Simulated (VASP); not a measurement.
# Cr2Tc (Fmmm) in VASP: single point with PBE

Aim: the single point of Cr2Tc with PBE.

Everything below comes from runs of VASP 6.6.1. Logs are shortened: lines on timing, memory, paths and dates and some standing lists are left out, and cuts for length are marked.

## Step 1: The cell of the first run

It takes space group Fmmm (No. 69, orthorhombic). The conventional cell has a = 2.947 Å, b = 4.219 Å, c = 12.249 Å, α = 90.00°, β = 90.00°, γ = 90.00°. Within 3.4 Å of Tc (site symmetry mmm) lie 6 Tc at 2.57 to 2.95 Å and 8 Cr at 2.58 to 2.99 Å. Cr (site symmetry mm2) has 10 Cr at 2.40 to 2.95 Å and 4 Tc at 2.58 to 2.99 Å within 3.2 Å.

## Step 2: Single point, PBE

INCAR reads:

```
SYSTEM = Cr2Tc
PREC = Accurate
ENCUT = 520
EDIFF = 1E-7
ISMEAR = -1
SIGMA = 0.03
LREAL = .False.
LASPH = .True.
NELM = 60
ALGO = Normal
ISIF = 2
LWAVE = .False.
LCHARG = .True.
GGA = PE
LELF = .True.
LVHAR = .True.
NBANDS = 26
```

KPOINTS reads:

```
regular mesh
0
Gamma
  14 14 14
  0 0 0
```

POSCAR reads:

```
Cr2Tc
1.0
    0.0000000000      2.1097016150      6.1245804085
    1.4735782186      0.0000000000      6.1245804085
    1.4735782186      2.1097016150      0.0000000000
Tc Cr
1 2
Direct
    0.0000000000      0.0000000000      0.0000000000
    0.6726460831      0.6726460831      0.3273539169
    0.3273539169      0.3273539169      0.6726460831
```

Potentials or basis: VASP PAW PBE potentials, release 64 (Tc_pv, Cr_pv).

On the command line:

```
$ cat potpaw_PBE.64/Tc_pv/POTCAR potpaw_PBE.64/Cr_pv/POTCAR > POTCAR
$ mpirun -np 1 vasp_std > vasp.out
```

OUTCAR:

```text
SYSTEM = Cr2Tc
   PREC = Accurate
   ENCUT = 520
   EDIFF = 1E-7
   ISMEAR = -1
   LREAL = .False.
   LASPH = .True.
   NELM = 60
   ISIF = 2
   GGA = PE

 ion  position               nearest neighbor table
   1  0.000  0.000  0.000-   2 2.58   2 2.58   3 2.58   3 2.58   3 2.99   2 2.99   2 2.99   3 2.99

   2  0.673  0.673  0.327-   3 2.40   3 2.40   1 2.58   1 2.58   3 2.84   3 2.84   1 2.99   1 2.99

   3  0.327  0.327  0.673-   2 2.40   2 2.40   1 2.58   1 2.58   2 2.84   2 2.84   1 2.99   1 2.99

  LATTYP: Found a face centered orthorhombic cell.
 ALAT       =     2.9471564372
 B/A-ratio  =     1.4316862101
 C/A-ratio  =     4.1562642086

  Lattice vectors:

 A1 = (   0.0000000000,   2.1097016150,   6.1245804085)
 A2 = (   1.4735782186,   0.0000000000,   6.1245804085)
 A3 = (   1.4735782186,   2.1097016150,   0.0000000000)

Analysis of symmetry for initial positions (statically):
=====================================================================
 Subroutine PRICEL returns:
 Original cell was already a primitive cell.

 Routine SETGRP: Setting up the symmetry group for a
 face centered orthorhombic supercell.

 Subroutine GETGRP returns: Found  8 space group operations
 (whereof  8 operations were pure point group operations)
 out of a pool of  8 trial point group operations.

The static configuration has the point symmetry D_2h.

Analysis of symmetry for dynamics (positions and initial velocities):
=====================================================================
 Subroutine PRICEL returns:
 Original cell was already a primitive cell.

 Routine SETGRP: Setting up the symmetry group for a
 face centered orthorhombic supercell.

 Subroutine GETGRP returns: Found  8 space group operations
 (whereof  8 operations were pure point group operations)
 out of a pool of  8 trial point group operations.

The dynamic configuration has the point symmetry D_2h.

 Subroutine INISYM returns: Found  8 space group operations
 (whereof  8 operations are pure point group operations),
 and found     1 'primitive' translations

----------------------------------------------------------------------------------------

                                     Primitive cell

  volume of cell :      38.0803

  direct lattice vectors                    reciprocal lattice vectors
     0.000000000  2.109701615  6.124580408    -0.339310119  0.237000340  0.081638246
     1.473578219  0.000000000  6.124580408     0.339310119 -0.237000340  0.081638246
     1.473578219  2.109701615  0.000000000     0.339310119  0.237000340 -0.081638246

  length of vectors
     6.477756254  6.299358535  2.573377872     0.421859361  0.421859361  0.421859361

  position of ions in fractional coordinates (direct lattice)
     0.000000000  0.000000000  0.000000000
     0.672646083  0.672646083  0.327353917
     0.327353917  0.327353917  0.672646083

  ion indices of the primitive-cell ions
   primitive index   ion index
                 1           1
                 2           2
                 3           3

----------------------------------------------------------------------------------------

 KPOINTS: regular mesh

Automatic generation of k-mesh.
 Grid dimensions read from file:
 generate k-points for:   14   14   14

 Generating k-lattice:

  Cartesian coordinates                     Fractional coordinates (reciprocal lattice)
    -0.024236437  0.016928596  0.005831303     0.071428571  0.000000000  0.000000000
     0.024236437 -0.016928596  0.005831303     0.000000000  0.071428571  0.000000000
     0.024236437  0.016928596 -0.005831303     0.000000000  0.000000000  0.071428571

  Length of vectors
     0.030132812  0.030132812  0.030132812

  Shift w.r.t. Gamma in fractional coordinates (k-lattice)
     0.000000000  0.000000000  0.000000000

 Subroutine IBZKPT returns following result:
 ===========================================

 Found    428 irreducible k-points:

 Following reciprocal coordinates:
            Coordinates               Weight
  0.000000  0.000000  0.000000      1.000000
  0.071429 -0.000000  0.000000      8.000000
  0.142857 -0.000000 -0.000000      8.000000
  0.214286  0.000000 -0.000000      8.000000
  0.285714 -0.000000 -0.000000      8.000000
  0.357143 -0.000000  0.000000      8.000000
[... 16 lines left out ...]
  0.214286  0.142857  0.000000      8.000000
  0.285714  0.142857 -0.000000      8.000000
 [... further k-points ...]
   k-points           NKPTS =    428   k-points in BZ     NKDIM =    428   number of bands    NBANDS=     26
   number of dos      NEDOS =    301   number of ions     NIONS =      3
   total plane-waves  NPLWV =  46080
   dimension x,y,z NGX =    48 NGY =   48 NGZ =   20
   dimension x,y,z NGXF=    96 NGYF=   96 NGZF=   40
   ions per type =               1   2
   NGX,Y,Z   is equivalent  to a cutoff of  12.32, 12.67, 12.92 a.u.
   NGXF,Y,Z  is equivalent  to a cutoff of  24.64, 25.34, 25.84 a.u.
 SYSTEM =  Cr2Tc
   PREC   = accura    normal or accurate (medium, high low for compatibility)
   ISTART =      0    job   : 0-new  1-cont  2-samecut
   ICHARG =      2    charge: 1-file 2-atom 10-const
   ISPIN  =      1    spin polarized calculation?
   LNONCOLLINEAR =      F non collinear calculations
   LSORBIT =      F    spin-orbit coupling
   LASPH  =      T    aspherical Exc in radial PAW
   ENCUT  =  520.0 eV  38.22 Ry    6.18 a.u.  12.04 11.71  4.78*2*pi/ulx,y,z
   NELM   =     60;   NELMIN=  2; NELMDL= -5     # of ELM steps
   EDIFF  = 0.1E-06   stopping-criterion for ELM
   LREAL  =      F    real-space projection
   EDIFFG = 0.1E-05   stopping-criterion for IOM
   NSW    =      0    number of steps for IOM
   IBRION =     -1    ionic relax: 0-MD 1-quasi-New 2-CG
   NFREE  =      0    steps in history (QN), initial steepest desc. (CG)
   ISIF   =      2    stress and relaxation
   ISYM   =      2    0-nonsym 1-usesym 2-fastsym
   POTIM  = 0.5000    time-step for ionic-motion
   TEBEG  =    0.0;   TEEND  =   0.0 temperature during run
   PSTRESS=    0.0 pullay stress
   NELECT =      37.0000    total number of electrons
   NUPDOWN=      -1.0000    fix difference up-down
   EMIN   =  10.00;   EMAX   =-10.00  energy-range for DOS
   EFERMI =   0.00;   METHOD = LEGACY
   ISMEAR =    -1;   SIGMA  =   0.03  broadening in eV -4-tet -1-fermi 0-gaus
   EFERMI_NEDOS =   21; number of points for ismear=-14 and -15
   IALGO  =     38    algorithm
   IMIX   =      4    mixing-type and parameters
     AMIX     =   0.40;   BMIX     =  1.00
     AMIX_MAG =   1.60;   BMIX_MAG =  1.00
  volume/ion in A,a.u.               =      12.69        85.66
  Fermi-wavevector in a.u.,A,eV,Ry     =   1.621469  3.064131 35.771900  2.629161
  Thomas-Fermi vector in A             =   2.715240
   LORBIT       =      0    0 simple, 1 ext, 2 COOP (PROOUT), +10 PAW based schemes
   GGA     = PE    functional components
   LHFCALC =     F    Hartree Fock is set to
   AEXX    =    0.0000 exact exchange contribution
   IVDW    =     0    specifies the selected vdW correction
   LEPSILON=     F    determine dielectric tensor
   LRPA    =     F    only Hartree local field effects (RPA)
 non-spin polarized calculation
  energy-cutoff  :      520.00
  volume of cell :       38.08
 maximum number of plane-waves:      1052
   NGX = 25   NGY = 23   NGZ =  9

 number of electron      36.9999995 magnetization

 Free energy of the ion-electron system (eV)
  ---------------------------------------------------
  ext. energy  EPLUGINS =         0.00000000
  ---------------------------------------------------
  free energy    TOTEN  =       -29.10353601 eV

  energy without entropy =      -29.09338786  energy(sigma->0) =      -29.09846194

 E-fermi :  11.6995     XC(G=0): -13.6119

 val. band max:       11.6993697943   @ k =   0.2143  -0.0000   0.1429
 cond. band min:      11.7016323551   @ k =   0.2857  -0.0714   0.2143
 fundamental gap:      0.0022625608
 Fermi energy:        11.6995217373

 k-point     1 :       0.0000    0.0000    0.0000
  band No.  band energies     occupation
      1     -31.9023      2.00000
      2     -31.5139      2.00000
      3     -31.4230      2.00000
      4     -31.2963      2.00000
      5     -31.2779      2.00000
      6     -31.2725      2.00000
[... 18 lines left out ...]
     25      12.8912      0.00000
     26      13.1850      0.00000

 k-point     2 :       0.0714   -0.0000    0.0000
  band No.  band energies     occupation
      1     -31.8981      2.00000
      2     -31.5454      2.00000
      3     -31.4030      2.00000
      4     -31.3113      2.00000
      5     -31.2855      2.00000
      6     -31.2843      2.00000
[... 18 lines left out ...]
     25      12.9588      0.00000
     26      13.3669      0.00000

 k-point     3 :       0.1429   -0.0000   -0.0000
  band No.  band energies     occupation
      1     -31.8870      2.00000
      2     -31.6109      2.00000
      3     -31.3745      2.00000
      4     -31.3669      2.00000
      5     -31.3139      2.00000
      6     -31.2911      2.00000
[... 18 lines left out ...]
     25      13.0563      0.00000
     26      13.8305      0.00000

 k-point     4 :       0.2143    0.0000   -0.0000
  band No.  band energies     occupation
      1     -31.8739      2.00000
      2     -31.6916      2.00000
      3     -31.4462      2.00000
      4     -31.3710      2.00000
      5     -31.3333      2.00000
      6     -31.2961      2.00000
[... 18 lines left out ...]
     25      13.1080      0.00000
     26      14.2875      0.00000
[... 496 lines left out ...]
      1     -31.9072      2.00000
      2     -31.5143      2.00000
      3     -31.4171      2.00000
      4     -31.2959      2.00000
      5     -31.2778      2.00000
      6     -31.2725      2.00000
[... 18 lines left out ...]
     25      12.6420      0.00000
     26      12.9027      0.00000

 k-point    23 :       0.2143    0.1429    0.0000
  band No.  band energies     occupation
      1     -31.9043      2.00000
      2     -31.5435      2.00000
      3     -31.3976      2.00000
      4     -31.3112      2.00000
      5     -31.2854      2.00000
      6     -31.2843      2.00000
[... 18 lines left out ...]
     25      12.7595      0.00000
     26      13.0448      0.00000

 k-point    24 :       0.2857    0.1429   -0.0000
  band No.  band energies     occupation
      1     -31.8921      2.00000
      2     -31.6061      2.00000
      3     -31.3749      2.00000
      4     -31.3653      2.00000
      5     -31.3139      2.00000
      6     -31.2913      2.00000
[... 18 lines left out ...]
     25      13.0697      0.00000
     26      13.1665      0.00000

 [... further k-points ...]

------------------------ aborting loop because EDIFF is reached ----------------------------------------

  FORCE on cell =-STRESS in cart. coord.  units (eV):
  Direction    XX          YY          ZZ          XY          YZ          ZX
  --------------------------------------------------------------------------------------
  -------------------------------------------------------------------------------------
  Total       -0.3440931      0.0295065     -0.0725589      0.0000000      0.0000000      0.0000000
  in kB      -14.4772468      1.2414457     -3.0528145      0.0000000      0.0000000      0.0000000
  external PRESSURE =      -5.4295385 kB  Pullay stress =       0.0000000 kB

 VOLUME and BASIS-vectors are now :
 -----------------------------------------------------------------------------
  energy-cutoff  :      520.00
  volume of cell :       38.08
      direct lattice vectors                 reciprocal lattice vectors
     0.000000000  2.109701615  6.124580408    -0.339310119  0.237000340  0.081638246
     1.473578219  0.000000000  6.124580408     0.339310119 -0.237000340  0.081638246
     1.473578219  2.109701615  0.000000000     0.339310119  0.237000340 -0.081638246

 POSITION                                       TOTAL-FORCE (eV/Angst)
 -----------------------------------------------------------------------------------
      0.00000      0.00000      0.00000         0.000000      0.000000      0.000000
      1.47358      2.10970      8.23935         0.000000      0.000000      0.012728
      1.47358      2.10970      4.00981         0.000000      0.000000     -0.012728
 -----------------------------------------------------------------------------------
    total drift:                               -0.000000      0.000000      0.000000

  FREE ENERGIE OF THE ION-ELECTRON SYSTEM (eV)
  ---------------------------------------------------
  free  energy   TOTEN  =       -29.1035360132 eV

  energy  without entropy=      -29.0933878612  energy(sigma->0) =      -29.09846194
```

Wall time 9.2 min (1 thread of Intel Xeon Platinum 8375C at 2.90GHz (Ice Lake), shared host); peak memory 0.51 GiB.

What came out:

```
Free energy            : -29.1035 eV
Pressure               : -0.5 GPa
Largest force          : 0.013 eV/Å
Band gap on the k mesh : zero (an odd number of electrons rules out a gap without spin polarisation)
```

Forces on the atoms (eV/Å):
```
Tc   0.000  0.000  0.000
Cr   0.000  0.000  0.013
Cr   0.000  0.000 -0.013
```

Levels at points of the mesh, in eV from the Fermi level:
```csv
k point,band 14,band 15,band 16,band 17,band 18,band 19,band 20,band 21,band 22,band 23
"(0.00, 0.00, 0.00)",-2.14,-1.71,-1.62,-1.09,-0.92,-0.64,0.43,0.73,0.82,0.88
"(0.50, 0.00, 0.00)",-2.81,-2.14,-1.59,-1.11,0.61,0.62,0.85,1.06,1.22,1.37
"(0.50, 0.50, 0.00)",-2.03,-1.92,-1.10,-0.94,-0.75,-0.65,0.22,0.47,0.80,0.81
"(0.50, 0.00, 0.50)",-3.51,-3.23,0.15,0.72,0.76,0.77,0.91,1.03,1.34,1.89
"(0.00, 0.50, 0.50)",-2.50,-2.47,-1.91,-1.55,-0.25,0.32,1.87,2.21,2.32,2.51
```

Caveat: the run has no spin polarisation. Spin polarisation is off, so any magnetic state and its effect on volume and gap are missing.
